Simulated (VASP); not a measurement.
VASP runs on NiW$_{2}$B$_{2}$ (space group Immm) share one base input (LDA (Ceperley-Alder, Perdew-Zunger), plane waves, VASP's LDA PAW potentials (set 64)) and change the settings named in each case.

### INCAR
```
SYSTEM = Ni(BW)2
PREC = Accurate
ENCUT = 400
EDIFF = 1E-6
NELM = 100
ALGO = Normal
LREAL = .FALSE.
LASPH = .TRUE.
ISMEAR = -1
SIGMA = 0.1
LMAXMIX = 6
LWAVE = .FALSE.
LCHARG = .FALSE.
ISIF = 2
```

KPOINTS:
```
Automatic mesh
0
gamma
 8 8 8
0 0 0
```

### POSCAR
```
Ni(BW)2
3.4783760
 -0.4517470222   0.6435310616   1.0000000000
  0.4517470222  -0.6435310616   1.0000000000
  0.4517470222   0.6435310616  -1.0000000000
Ni B W
1 2 2
Direct
  0.0000000000   0.0000000000   0.0000000000
  0.7038100000   0.5000000000   0.2038100000
  0.2961900000   0.5000000000   0.7961900000
  0.7005900000   0.2005900000   0.5000000000
  0.2994100000   0.7994100000   0.5000000000
```

POTCAR, in this order: Ni B W_sv (LDA.64 set). Program: vasp_std.

```json
[
 {"change": "base run", "E(σ→0) (eV/atom)": "-10.4422", "pressure (GPa)": "8.47", "largest force (eV/Å)": "0.151", "−TS (eV)": "-0.0480"},
 {"change": "GGA = PS, POTCAR Ni B W_sv (PBE.64 set)", "E(σ→0) (eV/atom)": "-10.0468", "pressure (GPa)": "14.72", "largest force (eV/Å)": "0.207", "−TS (eV)": "-0.0477"},
 {"change": "GGA_COMPAT = .FALSE., LNONCOLLINEAR = .TRUE., LSORBIT = .TRUE., MAGMOM = 0.0 0.0 0.0 0.0 0.0 0.0 0.0 0.0 0.0 0.0 0.0 0.0 0.0 0.0 0.0, program vasp_ncl", "E(σ→0) (eV/atom)": "-10.7638", "pressure (GPa)": "9.18", "largest force (eV/Å)": "0.171", "−TS (eV)": "-0.0426"},
 {"change": "KPOINTS 4×4×4 Γ-centred mesh", "E(σ→0) (eV/atom)": "-10.4457", "pressure (GPa)": "8.38", "largest force (eV/Å)": "0.537", "−TS (eV)": "-0.0456"}
]
```
 Energies of different potentials or functionals have different zeros.  Unless said otherwise, spin-orbit coupling is left out, though it shifts the bands of the heavy elements here. At 400 eV the pressure can carry a Pulay error.

Left out are runs that ran out of time, are held back, or changed the cell or the kind of run, fixed moments of cells without a moment, rows past the twelfth, gaps on odd meshes, pressures of charged cells and columns that move by less than the noise.

The structure comes from a computed database's NiW2B2 entry; how it stands against other phases isn't given here. The cell was not relaxed at this level, forces remain on its atoms, its lattice was scaled by up to 2.5 %.
